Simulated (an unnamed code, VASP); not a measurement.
# Cu2Rh (Cu-Rh-Cu stack, (111) layers) in two plane-wave programs, part 2 of 2

Aim: how closely do two programs agree when they are given the same cell, functional and k mesh? The cell is taken from a series of runs on this material, whose earlier steps may have relaxed, scaled, displaced or heated it; both programs get it as it stands.

VASP 6.6.1 and the unnamed code.

So far: Starting point; the unnamed code: zone-centre phonons, PBEsol.

**3. VASP: zone-centre phonons, PBEsol**

Level of this step: PBEsol; plane waves and PAW (Cu, Rh_pv) (VASP).

The same cell, functional, mesh and smearing now go to VASP, with its own data sets.

Lines of VASP's logs that name or quote its potential files are left out.

INCAR reads:

```
SYSTEM = Cu2Rh
PREC = Accurate
ENCUT = 600
EDIFF = 1E-08
NELM = 120
ISMEAR = 1
SIGMA = 0.2
LREAL = .FALSE.
ALGO = Normal
GGA = PS
NBANDS = 24
LASPH = .TRUE.
LORBIT = 11
LWAVE = .FALSE.
LCHARG = .FALSE.
ISIF = 2
IBRION = 8
GGA_COMPAT = .FALSE.
NELMDL = -8
KPAR = 2
```

POSCAR reads:

```
Cu2Rh
1.0
    2.5611385499     -0.0000027516      0.0000000000
   -1.2805668920      2.2180124226      0.0000000000
    0.0000000000      0.0000000000     32.5757230251
Cu Rh
2 1
Direct
    1.0000000000      0.0000000000      0.1700783996
    0.6666666666      0.3333333334      0.3022936176
    0.3333333333      0.6666666667      0.2361860086
```

KPOINTS reads:

```
Automatic mesh
0
Gamma
8 8 1
0 0 0
```

Potentials, in the order of the species: Cu and Rh_pv (PBE family, release 64).

Command:

```console
$ mpirun -np 2 vasp_std
```

Numbers of over 12 decimals in the logs are rounded to 6 here.

Output:

```text
[banner, memory and clock lines left out]
running    2 mpi-ranks, on    1 nodes
 distrk:  each k-point on    1 cores,    2 groups
 distr:  one band on    1 cores,    1 groups

 POSCAR found type information on POSCAR CuRh
 POSCAR found :  2 types and       3 ions
|                                                                             |
|               ----> ADVICE to this user running VASP <----                  |
|                                                                             |
|     You enforced a specific xc type in the INCAR file but a different       |
|     [... a line on the potential file left out ...]
|     I HOPE YOU KNOW WHAT YOU ARE DOING!                                     |
|                                                                             |

 LDA part: xc-table for (Slater+PW92), standard interpolation
 POSCAR, INCAR and KPOINTS ok, starting setup
 FFT: planning ... GRIDC
 FFT: planning ... GRID_SOFT
 FFT: planning ... GRID
 WAVECAR not read
 entering main loop
       N       E                     dE             d eps       ncg     rms          rms(c)
DAV:   1     0.303103602785E+03    0.30310E+03   -0.18946E+04   600   0.161E+03
DAV:   2     0.360447921336E+01   -0.29950E+03   -0.29092E+03   512   0.376E+02
DAV:   3    -0.176287422782E+02   -0.21233E+02   -0.20495E+02   672   0.121E+02
DAV:   4    -0.183782608578E+02   -0.74952E+00   -0.69210E+00   584   0.239E+01
DAV:   5    -0.184136471704E+02   -0.35386E-01   -0.35360E-01   696   0.488E+00
DAV:   6    -0.184145338714E+02   -0.88670E-03   -0.88668E-03   656   0.701E-01
DAV:   7    -0.184145563287E+02   -0.22457E-04   -0.22457E-04   736   0.122E-01
DAV:   8    -0.184145570074E+02   -0.67869E-06   -0.67883E-06   720   0.164E-02    0.219E+01
DAV:   9    -0.263981205419E+02   -0.79836E+01   -0.74593E+01   632   0.240E+02    0.211E+01
DAV:  10    -0.162161844931E+02    0.10182E+02   -0.66603E+01   640   0.112E+02    0.658E+00
DAV:  11    -0.153709205076E+02    0.84526E+00   -0.82299E+00   680   0.268E+01    0.291E+00
DAV:  12    -0.152725255804E+02    0.98395E-01   -0.84248E-01   728   0.193E+01    0.180E+00
DAV:  13    -0.152342806984E+02    0.38245E-01   -0.14083E-01   704   0.935E+00    0.298E-01
DAV:  14    -0.152345086052E+02   -0.22791E-03   -0.17972E-02   728   0.214E+00    0.332E-01
[...]
DAV:  25    -0.152330587141E+02   -0.23041E-05   -0.69266E-08   640   0.372E-03    0.394E-04
DAV:  26    -0.152330602220E+02   -0.15079E-05   -0.35272E-08   344   0.185E-03    0.154E-04
DAV:  27    -0.152330604367E+02   -0.21468E-06   -0.31122E-09   440   0.566E-04    0.145E-04
DAV:  28    -0.152330606162E+02   -0.17950E-06   -0.50546E-09   328   0.146E-03    0.124E-04
DAV:  29    -0.152330606780E+02   -0.61769E-07   -0.15565E-09   360   0.645E-04    0.598E-05
DAV:  30    -0.152330607118E+02   -0.33798E-07   -0.27107E-10   384   0.212E-04    0.178E-05
DAV:  31    -0.152330607347E+02   -0.22925E-07   -0.12698E-10   392   0.194E-04    0.472E-05
DAV:  32    -0.152330607434E+02   -0.86911E-08   -0.52931E-11   408   0.267E-04
   1 F= -.15233061E+02 E0= -.15228831E+02  d E =-.126878E-01
 Linear response reoptimize wavefunctions to high precision
DAV:   1    -0.152330607472E+02   -0.38262E-08    0.18997E-11   384   0.624E-05
DAV:   2    -0.152330607471E+02    0.10914E-09    0.50233E-11   304   0.396E-05
DAV:   3    -0.152330607473E+02   -0.16735E-09    0.51559E-11   360   0.224E-05
 Linear response DOF=           4
 Linear response progress:
  Degree of freedom:   1/  4
       N       E                     dE             d eps       ncg     rms          rms(c)
RMM:   1    -0.229553585472E+00   -0.22955E+00   -0.10194E-01  2399   0.513E+00
RMM:   2    -0.232363891599E+00   -0.28103E-02   -0.20621E-02  2384   0.131E+00    0.102E-01
RMM:   3    -0.232148583669E+00    0.21531E-03   -0.87243E-04  2529   0.212E-01    0.641E-02
RMM:   4    -0.231821760800E+00    0.32682E-03   -0.41768E-04  2595   0.133E-01    0.151E-02
RMM:   5    -0.231823371559E+00   -0.16108E-05   -0.20119E-05  2576   0.264E-02    0.669E-03
RMM:   6    -0.231779850827E+00    0.43521E-04   -0.92556E-07  2330   0.994E-03    0.467E-03
RMM:   7    -0.231771407391E+00    0.84434E-05   -0.43755E-07  2240   0.946E-03    0.202E-03
RMM:   8    -0.231762015318E+00    0.93921E-05   -0.52465E-07  2708   0.498E-03    0.485E-04
RMM:   9    -0.231762419310E+00   -0.40399E-06   -0.23436E-08  2792   0.104E-03    0.300E-04
RMM:  10    -0.231764023847E+00   -0.16045E-05   -0.17479E-09  2858   0.376E-04    0.135E-04
RMM:  11    -0.231765256133E+00   -0.12323E-05    0.16530E-10  2646   0.247E-04    0.439E-05
RMM:  12    -0.231765362781E+00   -0.10665E-06   -0.17326E-10  2392   0.171E-04    0.203E-05
RMM:  13    -0.231765414079E+00   -0.51298E-07   -0.13488E-10  2998   0.782E-05    0.979E-06
RMM:  14    -0.231765307206E+00    0.10687E-06    0.19682E-11  3112   0.223E-05    0.427E-06
RMM:  15    -0.231765299864E+00    0.73417E-08   -0.15240E-12  3097   0.934E-06    0.162E-06
 first order change of Fermi-energy   0.30136E-03
 force on displaced ion       1 direction 1 :  -1.076   0.000   0.000
 Linear response progress:
  Degree of freedom:   2/  4
       N       E                     dE             d eps       ncg     rms          rms(c)
RMM:   1    -0.269863399472E+00   -0.26986E+00   -0.16667E-01   875   0.680E+00
[...]
RMM:   4    -0.268394390754E+00    0.71587E-03   -0.10384E-03   649   0.440E-01    0.111E-01
RMM:   5    -0.268741356817E+00   -0.34697E-03   -0.23684E-04   632   0.189E-01    0.496E-02
RMM:   6    -0.268745868373E+00   -0.45116E-05   -0.17918E-04   639   0.166E-01    0.228E-02
RMM:   7    -0.268738572423E+00    0.72960E-05   -0.62745E-05   735   0.769E-02    0.104E-02
RMM:   8    -0.268736771013E+00    0.18014E-05   -0.73682E-06   790   0.177E-02    0.103E-02
RMM:   9    -0.268726679885E+00    0.10091E-04   -0.29097E-07   689   0.757E-03    0.693E-03
RMM:  10    -0.268693727422E+00    0.32952E-04   -0.20438E-06   798   0.105E-02    0.330E-03
RMM:  11    -0.268691597765E+00    0.21297E-05   -0.34505E-07   747   0.354E-03    0.253E-03
RMM:  12    -0.268699902292E+00   -0.83045E-05   -0.14495E-07   732   0.241E-03    0.291E-04
RMM:  13    -0.268701155919E+00   -0.12536E-05   -0.45668E-08   841   0.103E-03    0.383E-04
RMM:  14    -0.268698567478E+00    0.25884E-05    0.42378E-08   745   0.744E-04    0.724E-05
RMM:  15    -0.268699496420E+00   -0.92894E-06   -0.16992E-08   767   0.335E-04    0.120E-04
RMM:  16    -0.268698638278E+00    0.85814E-06    0.33956E-09   841   0.301E-04    0.139E-04
RMM:  17    -0.268698776696E+00   -0.13842E-06    0.20481E-09   846   0.101E-04    0.145E-04
RMM:  18    -0.268699842641E+00   -0.10659E-05   -0.57911E-09   872   0.184E-04    0.294E-05
RMM:  19    -0.268699803320E+00    0.39321E-07    0.83102E-10   844   0.389E-05    0.214E-05
RMM:  20    -0.268699621858E+00    0.18146E-06    0.63703E-10   840   0.340E-05    0.673E-06
RMM:  21    -0.268699625275E+00   -0.34170E-08   -0.75193E-10   782   0.140E-05    0.245E-06
 first order change of Fermi-energy   0.36342E+00
 force on displaced ion       1 direction 3 :   0.000  -0.000  -5.045
 Linear response progress:
  Degree of freedom:   3/  4
       N       E                     dE             d eps       ncg     rms          rms(c)
RMM:   1    -0.346615937552E+00   -0.34662E+00    0.23912E+01  1134   0.658E+01
RMM:   2    -0.468553045878E+00   -0.12194E+00   -0.28673E-01  1670   0.366E+00    0.150E-01
RMM:   3    -0.469774230205E+00   -0.12212E-02   -0.17285E-02  1685   0.783E-01    0.446E-02
RMM:   4    -0.469369836895E+00    0.40439E-03   -0.11333E-03  1974   0.235E-01    0.214E-02
RMM:   5    -0.469064585811E+00    0.30525E-03   -0.23365E-04  1866   0.918E-02    0.172E-02
RMM:   6    -0.469027596478E+00    0.36989E-04   -0.60010E-05  1723   0.520E-02    0.131E-02
RMM:   7    -0.469027169169E+00    0.42731E-06   -0.22902E-05  1695   0.280E-02    0.160E-03
RMM:   8    -0.469037421314E+00   -0.10252E-04   -0.99391E-06  2145   0.119E-02    0.139E-03
RMM:   9    -0.469039663459E+00   -0.22421E-05   -0.47046E-06  2077   0.582E-03    0.138E-03
RMM:  10    -0.469054749104E+00   -0.15086E-04   -0.22848E-06  1962   0.412E-03    0.790E-04
RMM:  11    -0.469083715216E+00   -0.28966E-04   -0.12467E-06  1837   0.390E-03    0.586E-04
RMM:  12    -0.469078541155E+00    0.51741E-05   -0.58186E-07  1849   0.197E-03    0.301E-04
RMM:  13    -0.469072073531E+00    0.64676E-05   -0.42744E-07  1855   0.157E-03    0.627E-05
RMM:  14    -0.469072687935E+00   -0.61440E-06   -0.21317E-07  1937   0.849E-04    0.366E-05
RMM:  15    -0.469073156381E+00   -0.46845E-06   -0.13188E-07  2070   0.548E-04    0.236E-05
RMM:  16    -0.469073523957E+00   -0.36758E-06   -0.49884E-08  1926   0.375E-04    0.106E-05
RMM:  17    -0.469073879952E+00   -0.35600E-06   -0.41811E-08  1983   0.282E-04    0.921E-06
RMM:  18    -0.469073814033E+00    0.65920E-07   -0.20528E-08  1935   0.195E-04    0.251E-06
RMM:  19    -0.469073710011E+00    0.10402E-06   -0.13770E-08  1925   0.146E-04    0.626E-06
RMM:  20    -0.469073788041E+00   -0.78030E-07   -0.97751E-09  1847   0.109E-04    0.409E-06
RMM:  21    -0.469073863735E+00   -0.75694E-07   -0.51419E-09  1951   0.838E-05    0.163E-06
RMM:  22    -0.469073885663E+00   -0.21928E-07   -0.19740E-08  1848   0.602E-05    0.146E-06
RMM:  23    -0.469073886388E+00   -0.72567E-09   -0.30030E-09  1101   0.439E-05    0.209E-06
 first order change of Fermi-energy   0.11551E-03
 force on displaced ion       3 direction 1 :  -1.973   0.000   0.000
 Linear response progress:
  Degree of freedom:   4/  4
       N       E                     dE             d eps       ncg     rms          rms(c)
RMM:   1    -0.571191436927E+00   -0.57119E+00    0.27106E+01   540   0.687E+01
RMM:   2    -0.695161749047E+00   -0.12397E+00   -0.51572E-01   779   0.541E+00    0.141E-01
RMM:   3    -0.700776689273E+00   -0.56149E-02   -0.20996E-02   750   0.103E+00    0.692E-02
RMM:   4    -0.701221378389E+00   -0.44469E-03   -0.17154E-03   798   0.311E-01    0.521E-02
RMM:   5    -0.701288626251E+00   -0.67248E-04   -0.83904E-04   739   0.225E-01    0.626E-02
RMM:   6    -0.701127464809E+00    0.16116E-03   -0.24222E-04   690   0.154E-01    0.108E-02
RMM:   7    -0.701075075881E+00    0.52389E-04   -0.78532E-05   900   0.415E-02    0.747E-03
RMM:   8    -0.701050968413E+00    0.24107E-04   -0.15380E-05   836   0.210E-02    0.866E-03
RMM:   9    -0.701011749142E+00    0.39219E-04   -0.10328E-05   774   0.158E-02    0.122E-03
RMM:  10    -0.701018174265E+00   -0.64251E-05   -0.31528E-06   869   0.684E-03    0.697E-04
RMM:  11    -0.701022079938E+00   -0.39057E-05   -0.22202E-06   871   0.362E-03    0.238E-04
RMM:  12    -0.701022505674E+00   -0.42574E-06   -0.13539E-06   973   0.154E-03    0.159E-04
RMM:  13    -0.701022600325E+00   -0.94651E-07   -0.65686E-07   807   0.852E-04    0.103E-04
RMM:  14    -0.701023091636E+00   -0.49131E-06   -0.44483E-07   860   0.592E-04    0.652E-05
RMM:  15    -0.701023172083E+00   -0.80447E-07   -0.20351E-07   936   0.367E-04    0.475E-05
RMM:  16    -0.701023150248E+00    0.21835E-07    0.84785E-09   900   0.343E-04    0.172E-05
RMM:  17    -0.701023107350E+00    0.42899E-07   -0.36224E-08   946   0.172E-04    0.149E-05
RMM:  18    -0.701023081897E+00    0.25453E-07   -0.79502E-09   906   0.128E-04    0.101E-05
RMM:  19    -0.701023130633E+00   -0.48737E-07   -0.18875E-08   913   0.842E-05    0.354E-06
RMM:  20    -0.701023148825E+00   -0.18191E-07   -0.82417E-10   890   0.558E-05    0.148E-06
RMM:  21    -0.701023162233E+00   -0.13408E-07   -0.19031E-08   921   0.395E-05    0.117E-06
RMM:  22    -0.701023154807E+00    0.74264E-08   -0.25036E-09   857   0.264E-05    0.578E-07
 first order change of Fermi-energy   0.23097E-02
 force on displaced ion       3 direction 3 :  -0.000   0.000  -9.343
 Linear response finished
```

OUTCAR, selected parts (step 3):

```text
ion  position               nearest neighbor table
   1  0.000  0.000  0.170-   3 2.61   3 2.61   3 2.61
   2  0.667  0.333  0.302-   3 2.61   3 2.61   3 2.61
   3  0.333  0.667  0.236-   1 2.61   2 2.61   2 2.61   1 2.61   2 2.61   1 2.61

  LATTYP: Found a hexagonal cell.
 ALAT       =     2.5611385499
 C/A-ratio  =    12.7192349771

 Subroutine GETGRP returns: Found 12 space group operations
 (whereof  6 operations were pure point group operations)

The static configuration has the point symmetry C_3v.
 The point group associated with its full space group is D_3d.

 Found     10 irreducible k-points:

   k-points           NKPTS =     10   k-points in BZ     NKDIM =     10   number of bands    NBANDS=     24

   dimension x,y,z NGX =    20 NGY =   20 NGZ =  270
   dimension x,y,z NGXF=    40 NGYF=   40 NGZF=  540

   ENCUT  =  600.0 eV  44.10 Ry    6.64 a.u.   5.12  5.12 65.06*2*pi/ulx,y,z

   NELECT =      37.0000    total number of electrons

 k-points in reciprocal lattice and weights: Automatic mesh
   0.00000000  0.00000000  0.00000000       0.016
   0.12500000 -0.00000000  0.00000000       0.094
   0.25000000 -0.00000000  0.00000000       0.094
   0.37500000 -0.00000000  0.00000000       0.094
   0.50000000 -0.00000000  0.00000000       0.047
   0.12500000  0.12500000  0.00000000       0.094
   0.25000000  0.12500000  0.00000000       0.188
   0.37500000  0.12500000  0.00000000       0.188
   0.25000000  0.25000000  0.00000000       0.094
   0.37500000  0.25000000  0.00000000       0.094

 average (electrostatic) potential at core
       1 -72.7730       2 -72.7730       3 -84.4425

  Total        0.3032394      0.3032394     -0.2299319     -0.0000000     -0.0000000      0.0000000
  in kB        2.6254601      2.6254601     -1.9907600     -0.0000000     -0.0000000      0.0000000
  external PRESSURE =       1.0867201 kB  Pullay stress =       0.0000000 kB

  energy-cutoff  :      600.00
  volume of cell :      185.05
      direct lattice vectors                 reciprocal lattice vectors
     2.561138550 -0.000002752  0.000000000     0.390451590  0.225426772  0.000000000
    -1.280566892  2.218012423  0.000000000     0.000000484  0.450854382  0.000000000
     0.000000000  0.000000000 32.575723025     0.000000000  0.000000000  0.030697707

 POSITION                                       TOTAL-FORCE (eV/Angst)
 -----------------------------------------------------------------------------------
      0.00000      0.00000      5.54043        -0.000000     -0.000000      0.047022
      1.28057      0.73934      9.84743         0.000000      0.000000     -0.047022
      0.00000      1.47867      7.69393        -0.000000     -0.000000     -0.000000
 -----------------------------------------------------------------------------------
    total drift:                               -0.000002      0.000001     -0.000170

 Eigenvectors and eigenvalues of the dynamical matrix
 ----------------------------------------------------

   1 f  =    6.341045 THz    39.841958 2PiTHz  211.514479 cm-1    26.224441 meV
             X         Y         Z           dx          dy          dz
      0.000000  0.000000  5.540427     0.000000   -0.000000    0.473353
      1.280570  0.739336  9.847433     0.000000   -0.000000    0.473353
      0.000002  1.478674  7.693930    -0.000000    0.000000   -0.742882

   2 f  =    4.559630 THz    28.649002 2PiTHz  152.092895 cm-1    18.857107 meV
             X         Y         Z           dx          dy          dz
      0.000000  0.000000  5.540427    -0.000000   -0.000000    0.707107
      1.280570  0.739336  9.847433    -0.000000   -0.000000   -0.707107
      0.000002  1.478674  7.693930    -0.000000   -0.000000   -0.000000

   3 f  =    2.916020 THz    18.321896 2PiTHz   97.267967 cm-1    12.059685 meV
             X         Y         Z           dx          dy          dz
      0.000000  0.000000  5.540427     0.471063   -0.051141    0.000000
      1.280570  0.739336  9.847433     0.471063   -0.051141   -0.000000
      0.000002  1.478674  7.693930    -0.737936    0.080115    0.000000

   4 f  =    2.916020 THz    18.321896 2PiTHz   97.267967 cm-1    12.059685 meV
             X         Y         Z           dx          dy          dz
      0.000000  0.000000  5.540427     0.051141    0.471063   -0.000000
      1.280570  0.739336  9.847433     0.051141    0.471063   -0.000000
      0.000002  1.478674  7.693930    -0.080115   -0.737936   -0.000000

   5 f  =    2.111443 THz    13.266588 2PiTHz   70.430158 cm-1     8.732223 meV
             X         Y         Z           dx          dy          dz
      0.000000  0.000000  5.540427    -0.702977    0.076311    0.000000
      1.280570  0.739336  9.847433     0.702977   -0.076311   -0.000000
      0.000002  1.478674  7.693930     0.000000   -0.000000    0.000000

   6 f  =    2.111443 THz    13.266588 2PiTHz   70.430158 cm-1     8.732223 meV
             X         Y         Z           dx          dy          dz
      0.000000  0.000000  5.540427    -0.076311   -0.702977   -0.000000
      1.280570  0.739336  9.847433     0.076311    0.702977    0.000000
      0.000002  1.478674  7.693930     0.000000   -0.000000    0.000000

   7 f/i=    0.004491 THz     0.028218 2PiTHz    0.149803 cm-1     0.018573 meV
             X         Y         Z           dx          dy          dz
      0.000000  0.000000  5.540427    -0.000000    0.000000    0.525297
      1.280570  0.739336  9.847433    -0.000000    0.000000    0.525297
      0.000002  1.478674  7.693930    -0.000000    0.000000    0.669422

   8 f/i=    0.004723 THz     0.029677 2PiTHz    0.157552 cm-1     0.019534 meV
             X         Y         Z           dx          dy          dz
      0.000000  0.000000  5.540427     0.310819   -0.422937    0.000000
      1.280570  0.739336  9.847433     0.310819   -0.422937    0.000000
      0.000002  1.478674  7.693930     0.396824   -0.539966    0.000000

   9 f/i=    0.004723 THz     0.029677 2PiTHz    0.157552 cm-1     0.019534 meV
             X         Y         Z           dx          dy          dz
      0.000000  0.000000  5.540427     0.422937    0.310819   -0.000000
      1.280570  0.739336  9.847433     0.422937    0.310819   -0.000000
      0.000002  1.478674  7.693930     0.539966    0.396824   -0.000000

 ELASTIC MODULI CONTR FROM IONIC RELAXATION (kBar)
 Direction    XX          YY          ZZ          XY          YZ          ZX
 --------------------------------------------------------------------------------
 XX        -116.7230    -82.6231   -208.7783      0.0000     30.9912      0.0001
 YY         -82.6231   -116.7230   -208.7783      0.0000    -30.9912     -0.0001
 ZZ        -208.7783   -208.7783   -437.3136      0.0000      0.0000     -0.0000
 XY           0.0000      0.0000      0.0000    -17.0500     -0.0001     31.8388
 YZ          30.9912    -30.9912      0.0000     -0.0001    -56.3317      0.0000
 ZX           0.0001     -0.0001     -0.0000     31.8388      0.0000    -59.4552
 --------------------------------------------------------------------------------
```

**4. Differences**

Known differences besides the potentials themselves: the unnamed code cuts the interaction across the vacuum, VASP repeats the sheet without a dipole correction; VASP's run holds the zone centre alone; the data sets hold 55 valence electrons in the unnamed code (on its PAW soft_1 files) and 37 in VASP; the cutoff is 420 eV in the unnamed code and 600 eV in VASP; the unnamed code makes its cores anew for this functional, VASP keeps those of its PBE data sets. Total energies have different zeros and are not compared.

Compared:

| quantity | unnamed code | VASP | difference |
| --- | --- | --- | --- |
| optical mode 1 to 2 (cm⁻¹) | 69.3 | 70.4 | -1.58 % |
| optical mode 3 to 4 (cm⁻¹) | 96.9 | 97.3 | -0.40 % |
| optical mode 5 (cm⁻¹) | 151.7 | 152.1 | -0.28 % |
| optical mode 6 (cm⁻¹) | 210.8 | 211.5 | -0.32 % |

Modes are paired by rising frequency, not by their patterns, so a pair may set unlike modes beside each other; they are those without the splitting of longitudinal modes. Where the cell holds vacuum, a pressure given here is an average over it and none of the material.

**5. Outcome**

```yaml
r_m_s_difference_of_the_optical_zone_centre_modes_each_program_s_sorted_by_frequency_zone_centre_phonons_pbesol: 0.75 cm⁻¹
difference_in_optical_mode_1_to_2_zone_centre_phonons_pbesol: -1.6 %
```

In words: The r.m.s. difference of the optical zone-centre modes, each program's sorted by frequency is 0.75 cm⁻¹ (zone-centre phonons, PBEsol). The data sets hold unlike numbers of valence electrons (55 in the unnamed code and 37 in VASP), so part of the differences may come from the potentials. Among the rows given in per cent, the largest difference of the zone-centre phonons, PBEsol pair is in optical mode 1 to 2, -1.6 %. How closely two codes agree says nothing of how well the functional describes the real material.

[Lines on the potential files, build, host, timing and source positions are cut from VASP's logs without a mark.]

[Logs are printed without paths, hosts, clocks, repeated set-up lines and the standing remarks that a program may print on its own settings, such as how far it seeks lower states.]

[Hosts, paths, dates, database ids (printed as entryN), source tags and the programs' standing remarks are cut or masked in the printed files.]

[VASP runs that did not converge can be left out without a line of their own.]
